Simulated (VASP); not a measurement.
# Si in VASP: notebook

Runs on Si. Level: PBE. Tasks: relaxation of cell and atoms, single point.

Program: VASP 6.6.1. These are calculated values, not measurements. Logs are shortened: lines on timing, memory, paths and dates and some standing lists are left out, and cuts for length are marked.

## 1. The cell of the first run

It takes space group Fd-3m (No. 227, cubic). The conventional cell has a = 5.471 Å, b = 5.471 Å, c = 5.471 Å, α = 90.00°, β = 90.00°, γ = 90.00°. Si (site symmetry -43m) has 4 Si at 2.37 Å within 3.1 Å.

## 2. Relaxation of cell and atoms, PBE

INCAR

```
SYSTEM = Si
ALGO     = Normal         ! electronic algorithm
EDIFF    = 1E-7           ! SCF threshold, eV
EDIFFG   = -0.01          ! ionic threshold
ENCUT    = 600            ! plane-wave cutoff, eV
GGA      = PE             ! functional
IBRION   = 2              ! ionic algorithm
ISIF     = 3              ! what is computed and relaxed
ISMEAR   = 0              ! smearing method
LASPH    = .TRUE.         ! aspherical terms in the spheres
LCHARG   = .FALSE.        ! write CHGCAR
LREAL    = .FALSE.        ! projectors in reciprocal space
LWAVE    = .FALSE.        ! write WAVECAR
NELM     = 60             ! most SCF steps
NSW      = 100            ! ionic steps
PREC     = Accurate       ! precision mode
SIGMA    = 0.02           ! smearing width, eV
```

KPOINTS

```
k-points
0
G
  8 8 8
  0 0 0
```

POSCAR

```
Si
1.0
    0.0000000000      2.7357363244      2.7357363244
    2.7357363244      0.0000000000      2.7357363244
    2.7357363244      2.7357363244      0.0000000000
Si
2
Direct
    0.0000000000      0.0000000000      0.0000000000
    0.2500000000      0.2500000000      0.2500000000
```

Potentials or basis: VASP PAW PBE potentials, release 64 (Si).

On the command line:

```
$ cat potpaw_PBE.64/Si/POTCAR > POTCAR
$ mpirun -np 1 vasp_std > vasp.out
```

OUTCAR:

```text
SYSTEM = Si
   EDIFF = 1E-7
   EDIFFG = -0.01
   ENCUT = 600
   GGA = PE
   IBRION = 2
   ISIF = 3
   ISMEAR = 0
   LASPH = .TRUE.
   LREAL = .FALSE.
   NELM = 60
   NSW = 100
   PREC = Accurate

 ion  position               nearest neighbor table
   1  0.000  0.000  0.000-   2 2.37   2 2.37   2 2.37   2 2.37
   2  0.250  0.250  0.250-   1 2.37   1 2.37   1 2.37   1 2.37

  LATTYP: Found a face centered cubic cell.
 ALAT       =     5.4714726488

  Lattice vectors:

 A1 = (   0.0000000000,   2.7357363244,   2.7357363244)
 A2 = (   2.7357363244,   0.0000000000,   2.7357363244)
 A3 = (   2.7357363244,   2.7357363244,   0.0000000000)

Analysis of symmetry for initial positions (statically):
=====================================================================
 Subroutine PRICEL returns:
 Original cell was already a primitive cell.

 Routine SETGRP: Setting up the symmetry group for a
 face centered cubic supercell.

 Subroutine GETGRP returns: Found 48 space group operations
 (whereof 24 operations were pure point group operations)
 out of a pool of 48 trial point group operations.

The static configuration has the point symmetry T_d .
 The point group associated with its full space group is O_h .

Analysis of symmetry for dynamics (positions and initial velocities):
=====================================================================
 Subroutine PRICEL returns:
 Original cell was already a primitive cell.

 Routine SETGRP: Setting up the symmetry group for a
 face centered cubic supercell.

 Subroutine GETGRP returns: Found 48 space group operations
 (whereof 24 operations were pure point group operations)
 out of a pool of 48 trial point group operations.

The dynamic configuration has the point symmetry T_d .
 The point group associated with its full space group is O_h .

 Subroutine INISYM returns: Found 48 space group operations
 (whereof 24 operations are pure point group operations),
 and found     1 'primitive' translations

----------------------------------------------------------------------------------------

                                     Primitive cell

  volume of cell :      40.9499

  direct lattice vectors                    reciprocal lattice vectors
     0.000000000  2.735736324  2.735736324    -0.182766152  0.182766152  0.182766152
     2.735736324  0.000000000  2.735736324     0.182766152 -0.182766152  0.182766152
     2.735736324  2.735736324  0.000000000     0.182766152  0.182766152 -0.182766152

  length of vectors
     3.868915413  3.868915413  3.868915413     0.316560261  0.316560261  0.316560261

  position of ions in fractional coordinates (direct lattice)
     0.000000000  0.000000000  0.000000000
     0.250000000  0.250000000  0.250000000

  ion indices of the primitive-cell ions
   primitive index   ion index
                 1           1
                 2           2

----------------------------------------------------------------------------------------

 KPOINTS: k-points

Automatic generation of k-mesh.
 Grid dimensions read from file:
 generate k-points for:    8    8    8

 Generating k-lattice:

  Cartesian coordinates                     Fractional coordinates (reciprocal lattice)
    -0.022845769  0.022845769  0.022845769     0.125000000  0.000000000  0.000000000
     0.022845769 -0.022845769  0.022845769     0.000000000  0.125000000  0.000000000
     0.022845769  0.022845769 -0.022845769     0.000000000  0.000000000  0.125000000

  Length of vectors
     0.039570033  0.039570033  0.039570033

  Shift w.r.t. Gamma in fractional coordinates (k-lattice)
     0.000000000  0.000000000  0.000000000

 Subroutine IBZKPT returns following result:
 ===========================================

 Found     29 irreducible k-points:

 Following reciprocal coordinates:
            Coordinates               Weight
  0.000000  0.000000  0.000000      1.000000
  0.125000  0.000000  0.000000      8.000000
  0.250000  0.000000  0.000000      8.000000
  0.375000  0.000000  0.000000      8.000000
  0.500000  0.000000  0.000000      4.000000
  0.125000  0.125000  0.000000      6.000000
[... 16 lines left out ...]
  0.500000  0.250000  0.125000     48.000000
 -0.375000  0.250000  0.125000     24.000000
 [... further k-points ...]
   k-points           NKPTS =     29   k-points in BZ     NKDIM =     29   number of bands    NBANDS=      8
   number of dos      NEDOS =    301   number of ions     NIONS =      2
   total plane-waves  NPLWV =  32768
   dimension x,y,z NGX =    32 NGY =   32 NGZ =   32
   dimension x,y,z NGXF=    64 NGYF=   64 NGZF=   64
   ions per type =               2
   NGX,Y,Z   is equivalent  to a cutoff of  13.75, 13.75, 13.75 a.u.
   NGXF,Y,Z  is equivalent  to a cutoff of  27.50, 27.50, 27.50 a.u.
 SYSTEM =  Si
   PREC   = accura    normal or accurate (medium, high low for compatibility)
   ISTART =      0    job   : 0-new  1-cont  2-samecut
   ICHARG =      2    charge: 1-file 2-atom 10-const
   ISPIN  =      1    spin polarized calculation?
   LNONCOLLINEAR =      F non collinear calculations
   LSORBIT =      F    spin-orbit coupling
   LASPH  =      T    aspherical Exc in radial PAW
   ENCUT  =  600.0 eV  44.10 Ry    6.64 a.u.   7.73  7.73  7.73*2*pi/ulx,y,z
   NELM   =     60;   NELMIN=  2; NELMDL= -5     # of ELM steps
   EDIFF  = 0.1E-06   stopping-criterion for ELM
   LREAL  =      F    real-space projection
   EDIFFG = -.1E-01   stopping-criterion for IOM
   NSW    =    100    number of steps for IOM
   IBRION =      2    ionic relax: 0-MD 1-quasi-New 2-CG
   NFREE  =      1    steps in history (QN), initial steepest desc. (CG)
   ISIF   =      3    stress and relaxation
   ISYM   =      2    0-nonsym 1-usesym 2-fastsym
   POTIM  = 0.5000    time-step for ionic-motion
   TEBEG  =    0.0;   TEEND  =   0.0 temperature during run
   PSTRESS=    0.0 pullay stress
   NELECT =       8.0000    total number of electrons
   NUPDOWN=      -1.0000    fix difference up-down
   EMIN   =  10.00;   EMAX   =-10.00  energy-range for DOS
   EFERMI =   0.00;   METHOD = LEGACY
   ISMEAR =     0;   SIGMA  =   0.02  broadening in eV -4-tet -1-fermi 0-gaus
   EFERMI_NEDOS =   21; number of points for ismear=-14 and -15
   IALGO  =     38    algorithm
   IMIX   =      4    mixing-type and parameters
     AMIX     =   0.40;   BMIX     =  1.00
     AMIX_MAG =   1.60;   BMIX_MAG =  1.00
  volume/ion in A,a.u.               =      20.47       138.17
  Fermi-wavevector in a.u.,A,eV,Ry     =   0.949920  1.795089 12.277203  0.902349
  Thomas-Fermi vector in A             =   2.078249
   LORBIT       =      0    0 simple, 1 ext, 2 COOP (PROOUT), +10 PAW based schemes
   GGA     = PE    functional components
   LHFCALC =     F    Hartree Fock is set to
   AEXX    =    0.0000 exact exchange contribution
   IVDW    =     0    specifies the selected vdW correction
   LEPSILON=     F    determine dielectric tensor
   LRPA    =     F    only Hartree local field effects (RPA)
 conjugate gradient relaxation of ions
 non-spin polarized calculation
 Gauss-broadening in eV      SIGMA  =   0.02
  energy-cutoff  :      600.00
  volume of cell :       40.95
 maximum number of plane-waves:      1384
   NGX = 15   NGY = 15   NGZ = 15

--------------------------------------- Ionic step        1  -------------------------------------------

 number of electron       8.0000000 magnetization

 Free energy of the ion-electron system (eV)
  ---------------------------------------------------
  ext. energy  EPLUGINS =         0.00000000
  ---------------------------------------------------
  free energy    TOTEN  =       -10.84619054 eV

  energy without entropy =      -10.84619054  energy(sigma->0) =      -10.84619054

------------------------ aborting loop because EDIFF is reached ----------------------------------------

  FORCE on cell =-STRESS in cart. coord.  units (eV):
  Direction    XX          YY          ZZ          XY          YZ          ZX
  --------------------------------------------------------------------------------------
  -------------------------------------------------------------------------------------
  Total       -0.0327074     -0.0327074     -0.0327074      0.0000000      0.0000000      0.0000000
  in kB       -1.2796878     -1.2796878     -1.2796878      0.0000000      0.0000000      0.0000000
  external PRESSURE =      -1.2796878 kB  Pullay stress =       0.0000000 kB
[... 57 lines left out ...]
  energy  without entropy=      -10.8462070793  energy(sigma->0) =      -10.84620708

--------------------------------------- Ionic step        3  -------------------------------------------

 number of electron       8.0000000 magnetization

 Free energy of the ion-electron system (eV)
  ---------------------------------------------------
  ext. energy  EPLUGINS =         0.00000000
  ---------------------------------------------------
  free energy    TOTEN  =       -10.84621599 eV

  energy without entropy =      -10.84621599  energy(sigma->0) =      -10.84621599

 E-fermi :   5.7251     XC(G=0):  -9.3264

 val. band max:        5.6175972832   @ k =   0.0000   0.0000   0.0000
 cond. band min:       6.2676149799   @ k =   0.3750   0.3750   0.0000
 fundamental gap:      0.6500176967
 Fermi energy:         5.7251333977

 k-point     1 :       0.0000    0.0000    0.0000
  band No.  band energies     occupation
      1      -6.1973      2.00000
      2       5.6176      2.00000
      3       5.6176      2.00000
      4       5.6176      2.00000
      5       8.1739      0.00000
      6       8.1739      0.00000
      7       8.1739      0.00000
      8       8.7517      0.00000
[... 243 lines left out ...]
 k-point    24 :      -0.3750    0.2500    0.1250
  band No.  band energies     occupation
      1      -3.3886      2.00000
      2      -1.0898      2.00000
      3       2.2300      2.00000
      4       3.5068      2.00000
      5       8.6413      0.00000
      6       8.7637      0.00000
      7      11.4645      0.00000
      8      12.6838      0.00000

 [... further k-points ...]
[... 5 lines left out ...]
  --------------------------------------------------------------------------------------
  -------------------------------------------------------------------------------------
  Total        0.0016800      0.0016800      0.0016800      0.0000000     -0.0000000      0.0000000
  in kB        0.0658316      0.0658316      0.0658316      0.0000000     -0.0000000      0.0000000
  external PRESSURE =       0.0658316 kB  Pullay stress =       0.0000000 kB
[... 17 lines left out ...]
  FREE ENERGIE OF THE ION-ELECTRON SYSTEM (eV)
  ---------------------------------------------------
  free  energy   TOTEN  =       -10.8462159934 eV

  energy  without entropy=      -10.8462159934  energy(sigma->0) =      -10.84621599

 reached required accuracy - stopping structural energy minimisation
```

Wall time 21 s (1 thread of Intel Xeon Platinum 8488C (Sapphire Rapids), shared host); peak memory 0.16 GiB.

Results:

- Free energy: -10.8462 eV
- Relaxed volume: 20.44 Å³/atom
- Relaxed cell: a = 3.867 Å, b = 3.867 Å, c = 3.867 Å, α = 60.00°, β = 60.00°, γ = 60.00°
- Space group after relaxing (to 0.05 Å): Fd-3m (No. 227)
- Energy gained by relaxing: 0.0 meV/atom
- Ionic steps: 3
- Pressure after relaxing: 0.0 GPa
- Band gap on the k mesh: 0.65 eV, indirect (least direct gap 2.56 eV)

Final structure:
```yaml
crystal:
  lattice:
    - [0.00000, 2.73436, 2.73436]
    - [2.73436, 0.00000, 2.73436]
    - [2.73436, 2.73436, 0.00000]
  atoms:
    - { symbol: Si, position: [0.00000, 0.00000, 0.00000] }
    - { symbol: Si, position: [0.25000, 0.25000, 0.25000] }
```

Levels at points of the mesh, in eV from the valence-band top:
| k point | band 1 | band 2 | band 3 | band 4 | band 5 | band 6 | band 7 | band 8 |
| --- | --- | --- | --- | --- | --- | --- | --- | --- |
| (0.00, 0.00, 0.00) | -11.81 | 0.00 | 0.00 | 0.00 | 2.56 | 2.56 | 2.56 | 3.13 |
| (0.50, 0.00, 0.00) | -9.54 | -6.87 | -1.18 | -1.18 | 1.47 | 3.35 | 3.35 | 7.70 |
| (0.50, 0.50, 0.00) | -7.75 | -7.75 | -2.79 | -2.79 | 0.75 | 0.75 | 9.94 | 9.94 |

## 3. Single point, PBE

INCAR

```
  ALGO = Normal
  EDIFF = 1E-6
  ENCUT = 520
  GGA = PE
  ISIF = 2
  ISMEAR = 0
  LASPH = True
  LCHARG = False
  LREAL = False
  LWAVE = False
  NBANDS = 26
  NELM = 100
  PREC = Accurate
  SIGMA = 0.1
```

KPOINTS

```
k-points
0
Gamma
  4 2 2
```

POSCAR

```
Si
1.0
    2.7352985364      2.7352985364      0.0000000000
    2.7352985364     -2.7352985364      5.4705970727
    2.7352985364     -2.7352985364     -5.4705970727
Si
8
Direct
    0.5000000000      1.0000000000      0.5000000000
    1.0000000000      0.5000000000      0.5000000000
    0.0000000000      0.0000000000      0.0000000000
    0.5000000000      0.5000000000      1.0000000000
    0.5000000000      0.1250000000      0.8750000000
    0.0000000000      0.6250000000      0.8750000000
    1.0000000000      0.1250000000      0.3750000000
    0.5000000000      0.6250000000      0.3750000000
```

Potentials or basis: VASP PAW PBE potentials, release 64 (Si).

On the command line:

```
$ cat potpaw_PBE.64/Si/POTCAR > POTCAR
$ mpirun -np 1 vasp_std > vasp.out
```

Wall time 47 s (1 thread of Intel Xeon Platinum 8488C (Sapphire Rapids), shared host); peak memory 0.24 GiB.

The run converged, but its numbers aren't listed here, since they failed a check.

Caveat: the k points lie up to 0.50 Å⁻¹ apart.

## 4. Single point, PBE

INCAR

```
PREC = Accurate
ENCUT = 520
EDIFF = 1E-6
ISMEAR = 0
SIGMA = 0.1
LREAL = False
LASPH = True
NELM = 100
ALGO = Normal
ISIF = 2
LWAVE = False
LCHARG = False
GGA = PE
NBANDS = 26
```

KPOINTS

```
Automatic mesh
0
Gamma
  4 2 2
```

POSCAR

```
Si
1.0
    2.7498146839      2.7495701460     -0.0001560871
    2.7505600608     -2.7476820381      5.4163268713
    2.7472450040     -2.7495673086     -5.4168463441
Si
8
Direct
    0.5000688911      0.9997698632      0.5001942029
    1.0002230553      0.4998666652      0.5002319917
    0.0002001249     -0.0001222426      0.0003035345
    0.5000648622      0.4997891636      1.0001569434
    0.4999242331      0.1251212329      0.8747381507
   -0.0002095393      0.6252091872      0.8748072955
    0.9997837462      0.1252101505      0.3748547887
    0.4999446265      0.6251559800      0.3747130927
```

On the command line:

```
$ cat potpaw_PBE.64/Si/POTCAR > POTCAR
$ mpirun -np 1 vasp_std > vasp.out
```

It took 51 s on 1 thread of Intel Xeon Platinum 8488C (Sapphire Rapids), shared host; peak memory 0.24 GiB.

Results (log left out):

```
Free energy            : -43.0992 eV
Pressure               : -0.1 GPa
Largest force          : 0.015 eV/Å
Band gap on the k mesh : 0.60 eV
```

Forces on the atoms (eV/Å):
```
Si  -0.011 -0.006 -0.005
Si  -0.012 -0.006 -0.006
Si  -0.014 -0.003 -0.005
Si  -0.012 -0.004 -0.007
Si   0.013  0.003  0.005
Si   0.012  0.005  0.008
Si   0.012  0.006  0.007
Si   0.011  0.005  0.004
```

Levels at points of the mesh, in eV from the valence-band top:
```
           k point  band 13  band 14  band 15  band 16  band 17  band 18  band 19  band 20
(0.00, 0.00, 0.00)    -1.18    -0.12    -0.09     0.00     0.60     0.61     1.38     1.38
(0.50, 0.00, 0.00)    -3.68    -3.68    -1.45    -1.45     2.27     2.27     4.31     4.31
(0.00, 0.50, 0.00)    -0.86    -0.86    -0.77    -0.77     1.40     1.40     1.88     1.88
(0.50, 0.50, 0.00)    -2.19    -2.19    -2.19    -2.19     1.50     1.50     1.51     1.51
(0.00, 0.00, 0.50)    -0.86    -0.86    -0.77    -0.76     1.40     1.40     1.88     1.88
(0.50, 0.00, 0.50)    -2.19    -2.19    -2.19    -2.19     1.50     1.50     1.51     1.51
(0.00, 0.50, 0.50)    -1.97    -1.97    -1.44    -1.44     1.00     1.00     2.28     2.28
(0.50, 0.50, 0.50)    -1.32    -1.32    -1.17    -1.17     0.72     0.72     0.72     0.72
```

Caveat: the k points lie up to 0.50 Å⁻¹ apart. A k mesh can miss the band edges.
